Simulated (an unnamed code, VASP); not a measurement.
# CdS: VASP beside the unnamed code, part 2 of 2

One calculation is typed for both programs; each brings its own data sets. How far apart do they land? Of the first pair: The cell is taken from a series of runs on this material, whose earlier steps may have relaxed, scaled, displaced or heated it; both programs get it as it stands.

VASP 6.6.1 and the unnamed code.

So far: The structure; VASP: relaxation of cell and atoms, PBEsol; the unnamed code: relaxation of cell and atoms, PBEsol; Differences.

## (5) the unnamed code: relaxation, PBEsol

Level of this step: the unnamed code beside VASP: Kohn-Sham DFT, plane waves, PBEsol (unnamed code).

This run makes the geometry at which the two programs are then compared.

The structure compared here is the end of the unnamed-code relaxation.

input.yaml

```yaml
crystal:
  lattice:
    - [4.1242460043, 0.0, 0.0]
    - [-2.0621230021, 3.5717018111, 0.0]
    - [0.0, 0.0, 6.7097777092]
  atoms:
    - { symbol: Cd, position: [0.3333333333, 0.6666666667, -5.35775e-05] }
    - { symbol: Cd, position: [0.6666666667, 0.3333333333, 0.4999464225] }
    - { symbol: S, position: [0.6666666667, 0.3333333333, 0.1234066175] }
    - { symbol: S, position: [0.3333333333, 0.6666666667, 0.6234066175] }
kpoints:
  mp_grid: { grid: [8, 8, 4] }
scf:
  occupations: { method: fermi_dirac, width: 0.02 }
hamiltonian:
  xc: pbesol
  pseudopotentials: { kind: paw, paw: { folder: soft_1 }, xc_functional: pbe }
basis:
  ecutwfc: 600
output:
  forces: true
  stress: true
  write_density: true
  write_potential: true
  elf: true
  volumetric_format: npy
relax:
  f_tol: 0.005
  max_steps: 70
  cell: { stress_tol: 0.02, p_target: 2 }
```

On the command line:

```sh
$ dft run input.yaml --threads 4 --pin off --max-ram 10240MiB --backend cpu --events-out ev --progress --plain --runs-dir out
```

Numbers of over 12 decimals in the logs are rounded to 6 here.

What it wrote:

```text
[...]
Crystal: 4 atoms, lattice volume = 98.839 Å³
Basis set: ecut = 600 eV, 3333 PW (Γ), exchange–correlation on 72×72×108 points (8 copies of the dense FFT grid, shifted against one another)
Bands: 32, of which v1, the nominal top of the filled ones, is band 26 counted from 1 (25 counted from 0)
Symmetry: 12 space group operations
[...]
k-points: 30 of 256 (time reversal used)
[...]
cell:  # Å, volume = 95.8916 Å³
    - [4.082657, -2.8576365838527774e-11, -5.614504871405262e-18]
    - [-2.041329, 3.535685, 1.5277015594316349e-18]
    - [-9.134294994906959e-18, -2.4037566407094597e-18, 6.643000]
  atoms:
    - { symbol: Cd, position: [0.333333, 0.666667, -7.287699783800512e-5] }
    - { symbol: Cd, position: [0.666667, 0.333333, 0.499927] }
    - { symbol: S, position: [0.666667, 0.333333, 0.123426] }
    - { symbol: S, position: [0.333333, 0.666667, 0.623426] }
[key lines of the parts left out:]
SCF converged after 6 iterations
Free energy (F): -18140.570270 eV
Fermi energy:    7.881115 eV
P = ⅓ Tr σ = 1.9889 GPa (19.889 kbar)
```

Together with a second run for the bands (not shown), it took 18 s on 4 threads of Arm Neoverse V1, shared host.

## (6) VASP: single point, PBEsol, pair 2

The same cell, functional, mesh and smearing now go to VASP, with its own data sets.

INCAR

```
SYSTEM = CdS
PREC = Accurate
ENCUT = 500
EDIFF = 1E-06
NELM = 120
ISMEAR = -1
SIGMA = 0.02
LREAL = .FALSE.
ALGO = Normal
GGA = PS
NBANDS = 24
LORBIT = 11
LWAVE = .FALSE.
LCHARG = .FALSE.
ISIF = 2
LASPH = .TRUE.
GGA_COMPAT = .FALSE.
EFERMI = MIDGAP
KPAR = 2
```

POSCAR

```
CdS
1.0
    4.0826570884      0.0000000000      0.0000000000
   -2.0413285442      3.5356847535      0.0000000000
    0.0000000000      0.0000000000      6.6429999923
Cd S
2 2
Direct
    0.3333333333      0.6666666667      0.9999271230
    0.6666666667      0.3333333333      0.4999271230
    0.6666666667      0.3333333333      0.1234259170
    0.3333333333      0.6666666667      0.6234259170
```

KPOINTS

```
Automatic mesh
0
Gamma
8 8 4
0 0 0
```

The projector-augmented-wave data sets are Cd and S (PBE family, release 64).

On the command line:

```sh
$ mpirun -np 2 vasp_std
```

What it wrote:

```text
[banner, memory and clock lines left out]
running    2 mpi-ranks, on    1 nodes
[...]
[... a notice as in an earlier step ...]

 LDA part: xc-table for (Slater+PW92), standard interpolation
 POSCAR, INCAR and KPOINTS ok, starting setup
[...]
entering main loop
       N       E                     dE             d eps       ncg     rms          rms(c)
DAV:   1     0.242119768224E+03    0.24212E+03   -0.17476E+04  1440   0.134E+03
DAV:   2    -0.248374055637E+01   -0.24460E+03   -0.23836E+03  1632   0.335E+02
DAV:   3    -0.144897694486E+02   -0.12006E+02   -0.11967E+02  1784   0.759E+01
DAV:   4    -0.145985389338E+02   -0.10877E+00   -0.10874E+00  1624   0.717E+00
[...]
DAV:  14    -0.136064155342E+02    0.10696E-05   -0.39614E-06  1624   0.160E-02    0.225E-02
DAV:  15    -0.136064139562E+02    0.15780E-05   -0.35569E-06  1544   0.924E-03    0.473E-03
DAV:  16    -0.136064138948E+02    0.61449E-07   -0.17885E-07   920   0.242E-03
   1 F= -.13606414E+02 E0= -.13606414E+02  d E =-.337871E-14
```

OUTCAR, selected parts (step 6):

```text
  Total        1.4559625      1.4559625      1.4652153      0.0000000      0.0000000      0.0000000
  in kB       24.3265256     24.3265256     24.4811231      0.0000000      0.0000000      0.0000000
  external PRESSURE =      24.3780581 kB  Pullay stress =       0.0000000 kB

 POSITION                                       TOTAL-FORCE (eV/Angst)
 -----------------------------------------------------------------------------------
     -0.00000      2.35712      6.64252        -0.000000      0.000000     -0.002394
      2.04133      1.17856      3.32102         0.000000     -0.000000     -0.002394
      2.04133      1.17856      0.81992         0.000000      0.000000      0.002394
     -0.00000      2.35712      4.14142         0.000000      0.000000      0.002394
 -----------------------------------------------------------------------------------
    total drift:                               -0.000000     -0.000000     -0.000096

  FREE ENERGIE OF THE ION-ELECTRON SYSTEM (eV)
  ---------------------------------------------------
  free  energy   TOTEN  =       -13.6064138948 eV

  energy  without entropy=      -13.6064138948  energy(sigma->0) =      -13.60641389

[... 1 part as in an earlier step ...]

[... 2 further parts left out ...]
[key lines of the parts left out:]
E-fermi :   2.0936
```

The run ends at a pressure of 2.44 GPa, with forces up to 0.0024 eV/Å.

## (7) Differences

What differs besides the data sets and the points named for the pairs above, as far as they apply: the data sets hold 52 valence electrons in the unnamed code (on its PAW soft_1 files) and 36 in VASP; the unnamed code's pressure holds a Pulay correction, VASP's none. Total energies have different zeros and are not compared.

The two programs side by side:

```tsv
quantity	unnamed code	VASP	difference
pressure (GPa)	1.99	2.44	-0.45
gap on the k mesh (eV)	1.157	1.164	-0.007
```

A gap on the mesh is an upper bound, since the band edges may lie between its points.

## (8) the unnamed code: relaxation, PBEsol

This run makes the geometry at which the two programs are then compared. The cell compared in this pair holds 100.53 Å³, against 95.89 Å³ for the pair before.

The structure compared here is the end of the unnamed-code relaxation.

Changes to input.yaml since step 5:

```diff
@@ -22,6 +22,2 @@
   stress: true
-  write_density: true
-  write_potential: true
-  elf: true
-  volumetric_format: npy
 relax:
@@ -29,2 +25,2 @@
   max_steps: 70
-  cell: { stress_tol: 0.02, p_target: 2 }
+  cell: { stress_tol: 0.02, p_target: -1 }
```

On the command line:

```sh
$ dft run input.yaml --threads 4 --pin off --max-ram 10240MiB --backend cpu --events-out ev --progress --plain --runs-dir out
```

What it wrote:

```text
[...]
Crystal: 4 atoms, lattice volume = 98.839 Å³
Basis set: ecut = 600 eV, 3333 PW (Γ), exchange–correlation on 72×72×108 points (8 copies of the dense FFT grid, shifted against one another)
Bands: 32, of which v1, the nominal top of the filled ones, is band 26 counted from 1 (25 counted from 0)
Symmetry: 12 space group operations
[...]
k-points: 30 of 256 (time reversal used)
[...]
cell:  # Å, volume = 100.5328 Å³
    - [4.147647, -2.9031253543374284e-11, 3.1874333119725695e-18]
    - [-2.073823, 3.591967, -8.676204261067048e-19]
    - [5.1856676260864154e-18, 1.3640400446238093e-18, 6.747974]
  atoms:
    - { symbol: Cd, position: [0.333333, 0.666667, -3.4198877580712107e-5] }
    - { symbol: Cd, position: [0.666667, 0.333333, 0.499966] }
    - { symbol: S, position: [0.666667, 0.333333, 0.123387] }
    - { symbol: S, position: [0.333333, 0.666667, 0.623387] }
[key lines of the parts left out:]
SCF converged after 7 iterations
Free energy (F): -18140.582715 eV
Fermi energy:    7.152294 eV
P = ⅓ Tr σ = -0.9991 GPa (-9.991 kbar)
```

Together with a second run for the bands (not shown), it took 17 s on 4 threads of Arm Neoverse V1, shared host.

## (9) VASP: single point, PBEsol, pair 3

The same cell, functional, mesh and smearing now go to VASP, with its own data sets.

INCAR is that of step 6.

POSCAR

```
CdS
1.0
    4.1476467808      0.0000000000      0.0000000000
   -2.0738233904      3.5919674781      0.0000000000
    0.0000000000      0.0000000000      6.7479741018
Cd S
2 2
Direct
    0.3333333333      0.6666666667      0.9999658011
    0.6666666667      0.3333333333      0.4999658011
    0.6666666667      0.3333333333      0.1233872389
    0.3333333333      0.6666666667      0.6233872389
```

KPOINTS is that of step 6.

On the command line:

```sh
$ mpirun -np 2 vasp_std
```

What it wrote:

```text
[... set-up lines as in an earlier step ...]
 entering main loop
       N       E                     dE             d eps       ncg     rms          rms(c)
DAV:   1     0.239211722732E+03    0.23921E+03   -0.17345E+04  1440   0.133E+03
DAV:   2    -0.231653219652E+01   -0.24153E+03   -0.23450E+03  1704   0.331E+02
DAV:   3    -0.145125412866E+02   -0.12196E+02   -0.12158E+02  1760   0.757E+01
DAV:   4    -0.146265582223E+02   -0.11402E+00   -0.11399E+00  1752   0.732E+00
[...]
DAV:  12    -0.136312415941E+02   -0.56835E-04   -0.84902E-05  1656   0.575E-02    0.502E-02
DAV:  13    -0.136312460303E+02   -0.44361E-05   -0.29313E-05  1664   0.507E-02    0.177E-02
DAV:  14    -0.136312460084E+02    0.21932E-07   -0.16896E-06  1440   0.150E-02
   1 F= -.13631246E+02 E0= -.13631246E+02  d E =-.438546E-13
```

OUTCAR, selected parts (step 9):

```text
  Total       -0.4104814     -0.4104814     -0.4089861      0.0000000     -0.0000000      0.0000000
  in kB       -6.5417882     -6.5417882     -6.5179588      0.0000000     -0.0000000      0.0000000
  external PRESSURE =      -6.5338451 kB  Pullay stress =       0.0000000 kB

 POSITION                                       TOTAL-FORCE (eV/Angst)
 -----------------------------------------------------------------------------------
     -0.00000      2.39464      6.74774        -0.000000      0.000000     -0.000058
      2.07382      1.19732      3.37376        -0.000000      0.000000     -0.000058
      2.07382      1.19732      0.83261         0.000000     -0.000000      0.000058
     -0.00000      2.39464      4.20660        -0.000000      0.000000      0.000058
 -----------------------------------------------------------------------------------
    total drift:                               -0.000000      0.000000      0.000550

  FREE ENERGIE OF THE ION-ELECTRON SYSTEM (eV)
  ---------------------------------------------------
  free  energy   TOTEN  =       -13.6312460084 eV

  energy  without entropy=      -13.6312460084  energy(sigma->0) =      -13.63124601

[... 1 part as in an earlier step ...]

[... 2 further parts left out ...]
[key lines of the parts left out:]
E-fermi :   1.6286
```

The run ends at a pressure of -0.65 GPa.

## (10) Differences

What differs besides the data sets and the points named for the pairs above, as far as they apply: the data sets hold 52 valence electrons in the unnamed code (on its PAW soft_1 files) and 36 in VASP. Total energies have different zeros and are not compared.

Both answers:

```tsv
quantity	unnamed code	VASP	difference
pressure (GPa)	-1.00	-0.65	-0.35
gap on the k mesh (eV)	1.054	1.058	-0.004
```

A gap on the mesh is an upper bound, since the band edges may lie between its points.

## (11) What came out

| Item | Value |
| --- | --- |
| difference in volume (relaxation of cell and atoms, PBEsol) | -0.64 % |
| difference in gap on the k mesh (single point, PBEsol, pair 2) | -0.0070 eV |
| difference in gap on the k mesh (single point, PBEsol, pair 3) | -0.0040 eV |

The difference in volume is -0.64 % (relaxation of cell and atoms, PBEsol), within the 1.2 % picked in this series as the mark of a large difference, as far as the stopping tolerances let one tell. The data sets hold unlike numbers of valence electrons (52 in the unnamed code and 36 in VASP), so part of the differences may come from the potentials. 4 further pairs of this series are not shown here. How closely two codes agree says nothing of how well the functional describes the real material.

[Lines on the potential files, build, host, timing and source positions are cut from VASP's logs without a mark.]

[Logs are printed without paths, hosts, clocks, repeated set-up lines and the standing remarks that a program may print on its own settings, such as how far it seeks lower states.]

[Hosts, paths, dates, database ids (printed as entryN), source tags and the programs' standing remarks are cut or masked in the printed files.]

[VASP runs that did not converge can be left out without a line of their own.]
